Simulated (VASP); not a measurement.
# AsRu (P4/mmm) in VASP: single point with r2SCAN

Aim: the single point of AsRu with r2SCAN.

Everything below comes from runs of VASP 6.6.1. Logs are shortened: lines on timing, memory, paths and dates and some standing lists are left out, and cuts for length are marked.

### Step 1. The cell of the first run

The structure is tetragonal, space group P4/mmm (No. 123). The conventional cell has a = 3.220 Å, b = 3.220 Å, c = 3.419 Å, α = 90.00°, β = 90.00°, γ = 90.00°. Within 3.8 Å of As (site symmetry 4/mmm) lie 8 Ru at 2.85 Å and 6 As at 3.22 to 3.42 Å. Ru (site symmetry 4/mmm) has 8 As at 2.85 Å and 6 Ru at 3.22 to 3.42 Å within 3.8 Å.

### Step 2. Single point, r2SCAN

File POSCAR:

```
AsRu
1.0
    3.2202870000      0.0000000000      0.0000000000
    0.0000000000      3.2202870000      0.0000000000
    0.0000000000      0.0000000000      3.4193670000
As Ru
1 1
Direct
    0.5000000000      0.5000000000      0.5000000000
    0.0000000000      0.0000000000      0.0000000000
```

File INCAR.step1:

```
SYSTEM = AsRu
PREC = Accurate ; ENCUT = 550
ISMEAR = -1 ; SIGMA = 0.1
LREAL = .False. ; LASPH = .True.
NELM = 120 ; NBANDS = 16
GGA = PE ; ALGO = Normal
EDIFF = 1E-5 ; LWAVE = .True.
LCHARG = .False. ; GGA_COMPAT = .False.
```

File INCAR.step2:

```
SYSTEM = AsRu
PREC = Accurate ; ENCUT = 550
EDIFF = 1E-6 ; ISMEAR = -1
SIGMA = 0.1 ; LREAL = .False.
LASPH = .True. ; NELM = 120
ALGO = Normal ; ISIF = 2
LWAVE = .False. ; LCHARG = .False.
METAGGA = R2SCAN ; LMIXTAU = .True.
NBANDS = 16 ; ISTART = 1
GGA_COMPAT = .False.
```

File KPOINTS:

```
Automatic mesh
0
Gamma
  10 10 10
  0 0 0
```

Potentials or basis: VASP PAW PBE potentials, release 64 (As, Ru_pv).

Command:

```sh
$ cat potpaw_PBE.64/As/POTCAR potpaw_PBE.64/Ru_pv/POTCAR > POTCAR
$ cp INCAR.step1 INCAR
$ mpirun -np 1 vasp_std > vasp.out
$ cp INCAR.step2 INCAR
$ mpirun -np 1 vasp_std > vasp.out
```

OUTCAR:

```text
SYSTEM = AsRu
   PREC = Accurate
   ENCUT = 550
   EDIFF = 1E-6
   ISMEAR = -1
   LREAL = .False.
   LASPH = .True.
   NELM = 120
   ISIF = 2
   METAGGA = R2SCAN
   ISTART = 1

 ion  position               nearest neighbor table
   1  0.500  0.500  0.500-   2 2.85   2 2.85   2 2.85   2 2.85   2 2.85   2 2.85   2 2.85   2 2.85

   2  0.000  0.000  0.000-   1 2.85   1 2.85   1 2.85   1 2.85   1 2.85   1 2.85   1 2.85   1 2.85

  LATTYP: Found a simple tetragonal cell.
 ALAT       =     3.2202870000
 C/A-ratio  =     1.0618205769

  Lattice vectors:

 A1 = (   3.2202870000,   0.0000000000,   0.0000000000)
 A2 = (   0.0000000000,   3.2202870000,   0.0000000000)
 A3 = (   0.0000000000,   0.0000000000,   3.4193670000)

Analysis of symmetry for initial positions (statically):
=====================================================================
 Subroutine PRICEL returns:
 Original cell was already a primitive cell.

 Routine SETGRP: Setting up the symmetry group for a
 simple tetragonal supercell.

 Subroutine GETGRP returns: Found 16 space group operations
 (whereof 16 operations were pure point group operations)
 out of a pool of 16 trial point group operations.

The static configuration has the point symmetry D_4h.

Analysis of symmetry for dynamics (positions and initial velocities):
=====================================================================
 Subroutine PRICEL returns:
 Original cell was already a primitive cell.

 Routine SETGRP: Setting up the symmetry group for a
 simple tetragonal supercell.

 Subroutine GETGRP returns: Found 16 space group operations
 (whereof 16 operations were pure point group operations)
 out of a pool of 16 trial point group operations.

The dynamic configuration has the point symmetry D_4h.

 Subroutine INISYM returns: Found 16 space group operations
 (whereof 16 operations are pure point group operations),
 and found     1 'primitive' translations

----------------------------------------------------------------------------------------

                                     Primitive cell

  volume of cell :      35.4597

  direct lattice vectors                    reciprocal lattice vectors
     3.220287000  0.000000000  0.000000000     0.310531328  0.000000000  0.000000000
     0.000000000  3.220287000  0.000000000     0.000000000  0.310531328  0.000000000
     0.000000000  0.000000000  3.419367000     0.000000000  0.000000000  0.292451790

  length of vectors
     3.220287000  3.220287000  3.419367000     0.310531328  0.310531328  0.292451790

  position of ions in fractional coordinates (direct lattice)
     0.500000000  0.500000000  0.500000000
     0.000000000  0.000000000  0.000000000

  ion indices of the primitive-cell ions
   primitive index   ion index
                 1           1
                 2           2

----------------------------------------------------------------------------------------

 KPOINTS: Automatic mesh

Automatic generation of k-mesh.
 Grid dimensions read from file:
 generate k-points for:   10   10   10

 Generating k-lattice:

  Cartesian coordinates                     Fractional coordinates (reciprocal lattice)
     0.031053133  0.000000000  0.000000000     0.100000000  0.000000000  0.000000000
     0.000000000  0.031053133  0.000000000     0.000000000  0.100000000  0.000000000
     0.000000000  0.000000000  0.029245179     0.000000000  0.000000000  0.100000000

  Length of vectors
     0.031053133  0.031053133  0.029245179

  Shift w.r.t. Gamma in fractional coordinates (k-lattice)
     0.000000000  0.000000000  0.000000000

 Subroutine IBZKPT returns following result:
 ===========================================

 Found    126 irreducible k-points:

 Following reciprocal coordinates:
            Coordinates               Weight
  0.000000  0.000000  0.000000      1.000000
  0.100000  0.000000  0.000000      4.000000
  0.200000  0.000000  0.000000      4.000000
  0.300000  0.000000  0.000000      4.000000
  0.400000  0.000000  0.000000      4.000000
  0.500000  0.000000  0.000000      2.000000
[... 16 lines left out ...]
  0.100000  0.000000  0.100000      8.000000
  0.200000  0.000000  0.100000      8.000000
 [... further k-points ...]
   k-points           NKPTS =    126   k-points in BZ     NKDIM =    126   number of bands    NBANDS=     16
   number of dos      NEDOS =    301   number of ions     NIONS =      2
   total plane-waves  NPLWV =  21952
   dimension x,y,z NGX =    28 NGY =   28 NGZ =   28
   dimension x,y,z NGXF=    56 NGYF=   56 NGZF=   56
   ions per type =               1   1
   NGX,Y,Z   is equivalent  to a cutoff of  14.45, 14.45, 13.61 a.u.
   NGXF,Y,Z  is equivalent  to a cutoff of  28.91, 28.91, 27.23 a.u.
 SYSTEM =  AsRu
   PREC   = accura    normal or accurate (medium, high low for compatibility)
   ISTART =      1    job   : 0-new  1-cont  2-samecut
   ICHARG =      0    charge: 1-file 2-atom 10-const
   ISPIN  =      1    spin polarized calculation?
   LNONCOLLINEAR =      F non collinear calculations
   LSORBIT =      F    spin-orbit coupling
   LASPH  =      T    aspherical Exc in radial PAW
   ENCUT  =  550.0 eV  40.42 Ry    6.36 a.u.   6.16  6.16  6.54*2*pi/ulx,y,z
   NELM   =    120;   NELMIN=  2; NELMDL=  0     # of ELM steps
   EDIFF  = 0.1E-05   stopping-criterion for ELM
   LREAL  =      F    real-space projection
[... 7 lines left out ...]
   TEBEG  =    0.0;   TEEND  =   0.0 temperature during run
   PSTRESS=    0.0 pullay stress
   NELECT =      19.0000    total number of electrons
   NUPDOWN=      -1.0000    fix difference up-down
   EMIN   =  10.00;   EMAX   =-10.00  energy-range for DOS
   EFERMI =   0.00;   METHOD = LEGACY
   ISMEAR =    -1;   SIGMA  =   0.10  broadening in eV -4-tet -1-fermi 0-gaus
   EFERMI_NEDOS =   21; number of points for ismear=-14 and -15
   IALGO  =     38    algorithm
   IMIX   =      4    mixing-type and parameters
     AMIX     =   0.40;   BMIX     =  1.00
     AMIX_MAG =   1.60;   BMIX_MAG =  1.00
  volume/ion in A,a.u.               =      17.73       119.65
  Fermi-wavevector in a.u.,A,eV,Ry     =   1.329682  2.512734 24.055833  1.768054
  Thomas-Fermi vector in A             =   2.458826
   LORBIT       =      0    0 simple, 1 ext, 2 COOP (PROOUT), +10 PAW based schemes
   METAGGA = R2SCAN    functional components
   LHFCALC =     F    Hartree Fock is set to
   AEXX    =    0.0000 exact exchange contribution
   IVDW    =     0    specifies the selected vdW correction
   LEPSILON=     F    determine dielectric tensor
   LRPA    =     F    only Hartree local field effects (RPA)
 non-spin polarized calculation
  energy-cutoff  :      550.00
  volume of cell :       35.46
 maximum number of plane-waves:      1056
 NGX is ok and might be reduce to    28
   NGX = 13   NGY = 13   NGZ = 13

 number of electron      19.0000004 magnetization

 Free energy of the ion-electron system (eV)
  ---------------------------------------------------
  ext. energy  EPLUGINS =         0.00000000
  ---------------------------------------------------
  free energy    TOTEN  =       -39.31242923 eV

  energy without entropy =      -39.24036146  energy(sigma->0) =      -39.27639534

 E-fermi :   7.8405     XC(G=0): -12.5606

 val. band max:        7.8404204719   @ k =   0.2000   0.1000   0.4000
 cond. band min:       7.8467879705   @ k =   0.2000   0.0000   0.5000
 fundamental gap:      0.0063674986
 Fermi energy:         7.8405363567

 k-point     1 :       0.0000    0.0000    0.0000
  band No.  band energies     occupation
      1     -35.9363      2.00000
      2     -35.9199      2.00000
      3     -35.9199      2.00000
      4      -5.8705      2.00000
      5       4.7708      2.00000
      6       4.7862      2.00000
[... 8 lines left out ...]
     15      17.3515      0.00000
     16      17.4105      0.00000

 k-point     2 :       0.1000    0.0000    0.0000
  band No.  band energies     occupation
      1     -35.9354      2.00000
      2     -35.9289      2.00000
      3     -35.9191      2.00000
      4      -5.7385      2.00000
      5       4.6677      2.00000
      6       4.8320      2.00000
[... 8 lines left out ...]
     15      17.4105      0.00000
     16      17.9334      0.00000

 k-point     3 :       0.2000    0.0000    0.0000
  band No.  band energies     occupation
      1     -35.9525      2.00000
      2     -35.9332      2.00000
      3     -35.9171      2.00000
      4      -5.3577      2.00000
      5       3.9574      2.00000
      6       4.9600      2.00000
[... 8 lines left out ...]
     15      17.4105      0.00000
     16      19.6233      0.00000

 k-point     4 :       0.3000    0.0000    0.0000
  band No.  band energies     occupation
      1     -35.9815      2.00000
      2     -35.9304      2.00000
      3     -35.9145      2.00000
      4      -4.7850      2.00000
      5       2.6097      2.00000
      6       5.1264      2.00000
[... 8 lines left out ...]
     15      17.4105      0.00000
     16      18.8150      0.00000
[... 324 lines left out ...]
 k-point    22 :       0.0000    0.0000    0.1000
  band No.  band energies     occupation
      1     -35.9410      2.00000
      2     -35.9195      2.00000
      3     -35.9195      2.00000
      4      -5.7609      2.00000
      5       4.5194      2.00000
      6       4.8054      2.00000
[... 8 lines left out ...]
     15      17.4105      0.00000
     16      17.5928      0.00000

 k-point    23 :       0.1000    0.0000    0.1000
  band No.  band energies     occupation
      1     -35.9401      2.00000
      2     -35.9285      2.00000
      3     -35.9187      2.00000
      4      -5.6319      2.00000
      5       4.5735      2.00000
      6       4.7177      2.00000
[... 8 lines left out ...]
     15      17.4105      0.00000
     16      17.9142      0.00000

 k-point    24 :       0.2000    0.0000    0.1000
  band No.  band energies     occupation
      1     -35.9521      2.00000
      2     -35.9378      2.00000
      3     -35.9167      2.00000
      4      -5.2604      2.00000
      5       4.0009      2.00000
      6       4.6948      2.00000
[... 8 lines left out ...]
     15      17.4105      0.00000
     16      19.4508      0.00000

 [... further k-points ...]

------------------------ aborting loop because EDIFF is reached ----------------------------------------

  FORCE on cell =-STRESS in cart. coord.  units (eV):
  Direction    XX          YY          ZZ          XY          YZ          ZX
  --------------------------------------------------------------------------------------
  -------------------------------------------------------------------------------------
  Total       -5.5829693     -5.5829693     -6.4718137      0.0000000      0.0000000      0.0000000
  in kB     -252.2556764   -252.2556764   -292.4163931      0.0000000      0.0000000      0.0000000
  external PRESSURE =    -265.6425820 kB  Pullay stress =       0.0000000 kB

 VOLUME and BASIS-vectors are now :
 -----------------------------------------------------------------------------
  energy-cutoff  :      550.00
  volume of cell :       35.46
      direct lattice vectors                 reciprocal lattice vectors
     3.220287000  0.000000000  0.000000000     0.310531328  0.000000000  0.000000000
     0.000000000  3.220287000  0.000000000     0.000000000  0.310531328  0.000000000
     0.000000000  0.000000000  3.419367000     0.000000000  0.000000000  0.292451790

 POSITION                                       TOTAL-FORCE (eV/Angst)
 -----------------------------------------------------------------------------------
      1.61014      1.61014      1.70968         0.000000      0.000000      0.000000
      0.00000      0.00000      0.00000         0.000000      0.000000      0.000000
 -----------------------------------------------------------------------------------
    total drift:                               -0.000000     -0.000000     -0.000000

  FREE ENERGIE OF THE ION-ELECTRON SYSTEM (eV)
  ---------------------------------------------------
  free  energy   TOTEN  =       -39.3124292261 eV

  energy  without entropy=      -39.2403614609  energy(sigma->0) =      -39.27639534
```

Run time: 6.9 min. Hardware: 1 thread of Intel Xeon 8481C, shared host; peak memory 0.22 GiB.

Results:

* Free energy: -39.3124 eV
* Pressure: -26.6 GPa
* Band gap on the k mesh: zero (an odd number of electrons rules out a gap without spin polarisation)

Stress tensor (GPa, compression positive):
```
-25.23   0.00   0.00
  0.00 -25.23   0.00
  0.00   0.00 -29.24
```

Caveat: the cell stands under tension; the PAW data sets were made with another functional, which shifts forces and pressure a little; an odd number of electrons without spin polarisation forces a metal; a magnetic or distorted state may lie lower.
